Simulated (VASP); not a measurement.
# Be3PbO (Pm-3m) in VASP: a series of runs

Be3PbO is run at these levels: PBEsol; tasks: single point, relaxation of cell and atoms.

Program: VASP 6.6.1. These are calculated values, not measurements. Logs are shortened: lines on timing, memory, paths and dates and some standing lists are left out, and cuts for length are marked.

## Step 1: The cell of the first run

It takes space group Pm-3m (No. 221, cubic). The conventional cell has a = 3.835 Å, b = 3.835 Å, c = 3.835 Å, α = 90.00°, β = 90.00°, γ = 90.00°. Within 3.6 Å of Pb (site symmetry m-3m) lie 12 Be at 2.71 Å and 8 O at 3.32 Å. O (site symmetry m-3m) has 6 Be at 1.92 Å within 2.5 Å. Within 2.5 Å of Be (site symmetry 4/mmm) lie 2 O at 1.92 Å.

## Step 2: Single point, PBEsol

Input file INCAR:

```
SYSTEM = Be3PbO
PREC = Accurate
ENCUT = 520
EDIFF = 1E-7
ISMEAR = 0
SIGMA = 0.05
LREAL = .False.
LASPH = .True.
NELM = 60
ALGO = Normal
ISIF = 2
LWAVE = .False.
LCHARG = .True.
GGA = PS
LELF = .True.
LVHAR = .True.
NBANDS = 21
```

Input file KPOINTS:

```
regular mesh
0
Gamma
  6 6 6
  0 0 0
```

Input file POSCAR:

```
Be3PbO
1.0
    3.8351545622      0.0000000000      0.0000000000
    0.0000000000      3.8351545622      0.0000000000
    0.0000000000      0.0000000000      3.8351545622
Pb O Be
1 1 3
Direct
    0.0000000000      0.0000000000      0.0000000000
    0.5000000000      0.5000000000      0.5000000000
    0.5000000000      0.5000000000      0.0000000000
    0.0000000000      0.5000000000      0.5000000000
    0.5000000000      0.0000000000      0.5000000000
```

Potentials or basis: VASP PAW PBE potentials, release 64 (Pb_d, O, Be).

Run with:

```bash
cat potpaw_PBE.64/Pb_d/POTCAR potpaw_PBE.64/O/POTCAR potpaw_PBE.64/Be/POTCAR > POTCAR
mpirun -np 1 vasp_std > vasp.out
```

OUTCAR:

```text
SYSTEM = Be3PbO
   PREC = Accurate
   ENCUT = 520
   EDIFF = 1E-7
   ISMEAR = 0
   LREAL = .False.
   LASPH = .True.
   NELM = 60
   ISIF = 2
   GGA = PS

 ion  position               nearest neighbor table
   1  0.000  0.000  0.000-   3 2.71   4 2.71   5 2.71   4 2.71   5 2.71   3 2.71   4 2.71   4 2.71
                             3 2.71   5 2.71   5 2.71   3 2.71
   2  0.500  0.500  0.500-   3 1.92   4 1.92   5 1.92   3 1.92   5 1.92   4 1.92
   3  0.500  0.500  0.000-   2 1.92   2 1.92   1 2.71   1 2.71   1 2.71   1 2.71
   4  0.000  0.500  0.500-   2 1.92   2 1.92   1 2.71   1 2.71   1 2.71   1 2.71
   5  0.500  0.000  0.500-   2 1.92   2 1.92   1 2.71   1 2.71   1 2.71   1 2.71

  LATTYP: Found a simple cubic cell.
 ALAT       =     3.8351545622

  Lattice vectors:

 A1 = (   3.8351545622,   0.0000000000,   0.0000000000)
 A2 = (   0.0000000000,   3.8351545622,   0.0000000000)
 A3 = (   0.0000000000,   0.0000000000,   3.8351545622)

Analysis of symmetry for initial positions (statically):
=====================================================================
 Subroutine PRICEL returns:
 Original cell was already a primitive cell.

 Routine SETGRP: Setting up the symmetry group for a
 simple cubic supercell.

 Subroutine GETGRP returns: Found 48 space group operations
 (whereof 48 operations were pure point group operations)
 out of a pool of 48 trial point group operations.

The static configuration has the point symmetry O_h .

Analysis of symmetry for dynamics (positions and initial velocities):
=====================================================================
 Subroutine PRICEL returns:
 Original cell was already a primitive cell.

 Routine SETGRP: Setting up the symmetry group for a
 simple cubic supercell.

 Subroutine GETGRP returns: Found 48 space group operations
 (whereof 48 operations were pure point group operations)
 out of a pool of 48 trial point group operations.

The dynamic configuration has the point symmetry O_h .

 Subroutine INISYM returns: Found 48 space group operations
 (whereof 48 operations are pure point group operations),
 and found     1 'primitive' translations

----------------------------------------------------------------------------------------

                                     Primitive cell

  volume of cell :      56.4090

  direct lattice vectors                    reciprocal lattice vectors
     3.835154562  0.000000000  0.000000000     0.260745684  0.000000000  0.000000000
     0.000000000  3.835154562  0.000000000     0.000000000  0.260745684  0.000000000
     0.000000000  0.000000000  3.835154562     0.000000000  0.000000000  0.260745684

  length of vectors
     3.835154562  3.835154562  3.835154562     0.260745684  0.260745684  0.260745684

  position of ions in fractional coordinates (direct lattice)
     0.000000000  0.000000000  0.000000000
     0.500000000  0.500000000  0.500000000
     0.500000000  0.500000000  0.000000000
     0.000000000  0.500000000  0.500000000
     0.500000000  0.000000000  0.500000000

  ion indices of the primitive-cell ions
   primitive index   ion index
                 1           1
                 2           2
                 3           3
                 4           4
                 5           5

----------------------------------------------------------------------------------------

 KPOINTS: regular mesh

Automatic generation of k-mesh.
 Grid dimensions read from file:
 generate k-points for:    6    6    6

 Generating k-lattice:

  Cartesian coordinates                     Fractional coordinates (reciprocal lattice)
     0.043457614  0.000000000  0.000000000     0.166666667  0.000000000  0.000000000
     0.000000000  0.043457614  0.000000000     0.000000000  0.166666667  0.000000000
     0.000000000  0.000000000  0.043457614     0.000000000  0.000000000  0.166666667

  Length of vectors
     0.043457614  0.043457614  0.043457614

  Shift w.r.t. Gamma in fractional coordinates (k-lattice)
     0.000000000  0.000000000  0.000000000

 Subroutine IBZKPT returns following result:
 ===========================================

 Found     20 irreducible k-points:

 Following reciprocal coordinates:
            Coordinates               Weight
  0.000000  0.000000  0.000000      1.000000
  0.166667  0.000000  0.000000      6.000000
  0.333333  0.000000  0.000000      6.000000
  0.500000  0.000000  0.000000      3.000000
  0.166667  0.166667  0.000000     12.000000
  0.333333  0.166667  0.000000     24.000000
[... 12 lines left out ...]
  0.500000  0.500000  0.333333      6.000000
  0.500000  0.500000  0.500000      1.000000
   k-points           NKPTS =     20   k-points in BZ     NKDIM =     20   number of bands    NBANDS=     21
   number of dos      NEDOS =    301   number of ions     NIONS =      5
   total plane-waves  NPLWV =  27000
   dimension x,y,z NGX =    30 NGY =   30 NGZ =   30
   dimension x,y,z NGXF=    60 NGYF=   60 NGZF=   60
   ions per type =               1   1   3
   NGX,Y,Z   is equivalent  to a cutoff of  13.00, 13.00, 13.00 a.u.
   NGXF,Y,Z  is equivalent  to a cutoff of  26.01, 26.01, 26.01 a.u.
 SYSTEM =  Be3PbO
   PREC   = accura    normal or accurate (medium, high low for compatibility)
   ISTART =      0    job   : 0-new  1-cont  2-samecut
   ICHARG =      2    charge: 1-file 2-atom 10-const
   ISPIN  =      1    spin polarized calculation?
   LNONCOLLINEAR =      F non collinear calculations
   LSORBIT =      F    spin-orbit coupling
   LASPH  =      T    aspherical Exc in radial PAW
   ENCUT  =  520.0 eV  38.22 Ry    6.18 a.u.   7.13  7.13  7.13*2*pi/ulx,y,z
   NELM   =     60;   NELMIN=  2; NELMDL= -5     # of ELM steps
   EDIFF  = 0.1E-06   stopping-criterion for ELM
   LREAL  =      F    real-space projection
   EDIFFG = 0.1E-05   stopping-criterion for IOM
   NSW    =      0    number of steps for IOM
   IBRION =     -1    ionic relax: 0-MD 1-quasi-New 2-CG
   NFREE  =      0    steps in history (QN), initial steepest desc. (CG)
   ISIF   =      2    stress and relaxation
   ISYM   =      2    0-nonsym 1-usesym 2-fastsym
   POTIM  = 0.5000    time-step for ionic-motion
   TEBEG  =    0.0;   TEEND  =   0.0 temperature during run
   PSTRESS=    0.0 pullay stress
   NELECT =      26.0000    total number of electrons
   NUPDOWN=      -1.0000    fix difference up-down
   EMIN   =  10.00;   EMAX   =-10.00  energy-range for DOS
   EFERMI =   0.00;   METHOD = LEGACY
   ISMEAR =     0;   SIGMA  =   0.05  broadening in eV -4-tet -1-fermi 0-gaus
   EFERMI_NEDOS =   21; number of points for ismear=-14 and -15
   IALGO  =     38    algorithm
   IMIX   =      4    mixing-type and parameters
     AMIX     =   0.40;   BMIX     =  1.00
     AMIX_MAG =   1.60;   BMIX_MAG =  1.00
  volume/ion in A,a.u.               =      11.28        76.13
  Fermi-wavevector in a.u.,A,eV,Ry     =   1.264590  2.389729 21.758272  1.599188
  Thomas-Fermi vector in A             =   2.397887
   LORBIT       =      0    0 simple, 1 ext, 2 COOP (PROOUT), +10 PAW based schemes
   GGA     = PS    functional components
   LHFCALC =     F    Hartree Fock is set to
   AEXX    =    0.0000 exact exchange contribution
   IVDW    =     0    specifies the selected vdW correction
   LEPSILON=     F    determine dielectric tensor
   LRPA    =     F    only Hartree local field effects (RPA)
 non-spin polarized calculation
 Gauss-broadening in eV      SIGMA  =   0.05
  energy-cutoff  :      520.00
  volume of cell :       56.41
 maximum number of plane-waves:      1568
 NGX is ok and might be reduce to    30
   NGX = 15   NGY = 15   NGZ = 15

 number of electron      26.0000011 magnetization

 Free energy of the ion-electron system (eV)
  ---------------------------------------------------
  ext. energy  EPLUGINS =         0.00000000
  ---------------------------------------------------
  free energy    TOTEN  =       -21.54084962 eV

  energy without entropy =      -21.53832812  energy(sigma->0) =      -21.53958887

 E-fermi :   9.0230     XC(G=0): -11.1430

 val. band max:        8.8143059306   @ k =   0.3333   0.3333   0.0000
 cond. band min:       9.0470225613   @ k =   0.5000   0.3333   0.1667
 fundamental gap:      0.2327166307
 Fermi energy:         9.0230301786

 k-point     1 :       0.0000    0.0000    0.0000
  band No.  band energies     occupation
      1     -12.3615      2.00000
      2      -8.2850      2.00000
      3      -8.2850      2.00000
      4      -8.1491      2.00000
      5      -8.1491      2.00000
      6      -8.1491      2.00000
[... 13 lines left out ...]
     20      18.4855      0.00000
     21      18.4855      0.00000

 k-point     2 :       0.1667    0.0000    0.0000
  band No.  band energies     occupation
      1     -12.3469      2.00000
      2      -8.2845      2.00000
      3      -8.2499      2.00000
      4      -8.1690      2.00000
      5      -8.1690      2.00000
      6      -8.1477      2.00000
[... 13 lines left out ...]
     20      17.9615      0.00000
     21      17.9637      0.00000

 k-point     3 :       0.3333    0.0000    0.0000
  band No.  band energies     occupation
      1     -12.3177      2.00000
      2      -8.2833      2.00000
      3      -8.2084      2.00000
      4      -8.2084      2.00000
      5      -8.1816      2.00000
      6      -8.1450      2.00000
[... 13 lines left out ...]
     20      16.8097      0.00000
     21      17.2549      0.00000
[... 361 lines left out ...]
 k-point    19 :       0.5000    0.5000    0.3333
  band No.  band energies     occupation
      1     -12.2901      2.00000
      2      -8.2771      2.00000
      3      -8.2734      2.00000
      4      -8.2734      2.00000
      5      -8.0824      2.00000
      6      -8.0393      2.00000
[... 13 lines left out ...]
     20      16.5075      0.00000
     21      16.8914      0.00000

 k-point    20 :       0.5000    0.5000    0.5000
  band No.  band energies     occupation
      1     -12.2841      2.00000
      2      -8.2933      2.00000
      3      -8.2933      2.00000
      4      -8.2933      2.00000
      5      -8.0377      2.00000
      6      -8.0377      2.00000
[... 13 lines left out ...]
     20      17.0971      0.00000
     21      17.0971      0.00000

------------------------ aborting loop because EDIFF is reached ----------------------------------------

  FORCE on cell =-STRESS in cart. coord.  units (eV):
  Direction    XX          YY          ZZ          XY          YZ          ZX
  --------------------------------------------------------------------------------------
  -------------------------------------------------------------------------------------
  Total        0.0245477      0.0245477      0.0245477     -0.0000000     -0.0000000     -0.0000000
  in kB        0.6972252      0.6972252      0.6972252     -0.0000000     -0.0000000     -0.0000000
  external PRESSURE =       0.6972252 kB  Pullay stress =       0.0000000 kB

 VOLUME and BASIS-vectors are now :
 -----------------------------------------------------------------------------
  energy-cutoff  :      520.00
  volume of cell :       56.41
      direct lattice vectors                 reciprocal lattice vectors
     3.835154562  0.000000000  0.000000000     0.260745684  0.000000000  0.000000000
     0.000000000  3.835154562  0.000000000     0.000000000  0.260745684  0.000000000
     0.000000000  0.000000000  3.835154562     0.000000000  0.000000000  0.260745684

 POSITION                                       TOTAL-FORCE (eV/Angst)
 -----------------------------------------------------------------------------------
      0.00000      0.00000      0.00000         0.000000      0.000000      0.000000
      1.91758      1.91758      1.91758         0.000000      0.000000      0.000000
      1.91758      1.91758      0.00000         0.000000      0.000000      0.000000
      0.00000      1.91758      1.91758         0.000000      0.000000      0.000000
      1.91758      0.00000      1.91758         0.000000      0.000000      0.000000
 -----------------------------------------------------------------------------------
    total drift:                                0.000000      0.000000      0.000000

  FREE ENERGIE OF THE ION-ELECTRON SYSTEM (eV)
  ---------------------------------------------------
  free  energy   TOTEN  =       -21.5408496164 eV

  energy  without entropy=      -21.5383281195  energy(sigma->0) =      -21.53958887
```

Wall time 37 s (1 thread of Intel Xeon 8259CL, shared host); peak memory 0.18 GiB.

What came out:

| Quantity | Value |
| --- | --- |
| Free energy | -21.5408 eV |
| Pressure | 0.1 GPa |
| Band gap on the k mesh | zero (bands 13 and 14 overlap by 0.47 eV) |

Levels at points of the mesh, in eV from the Fermi level:
```csv
k point,band 10,band 11,band 12,band 13,band 14,band 15,band 16,band 17
"(0.00, 0.00, 0.00)",-8.32,-0.83,-0.83,-0.83,0.50,0.50,2.93,3.76
"(0.50, 0.00, 0.00)",-6.26,-6.13,-1.32,-1.32,1.35,1.97,3.08,3.08
"(0.50, 0.50, 0.00)",-7.66,-3.06,-3.06,-0.85,1.73,1.73,2.04,2.14
"(0.50, 0.50, 0.50)",-7.97,-5.70,-5.70,-5.70,2.35,2.35,2.35,2.96
```

Caveat: semilocal functionals underestimate gaps, so a narrow gap can read as zero; the PAW data sets were made with another functional, which shifts forces and pressure a little; spin-orbit coupling is left out, which moves the levels of the heavy elements.

(Continued in part 2 of 2.)
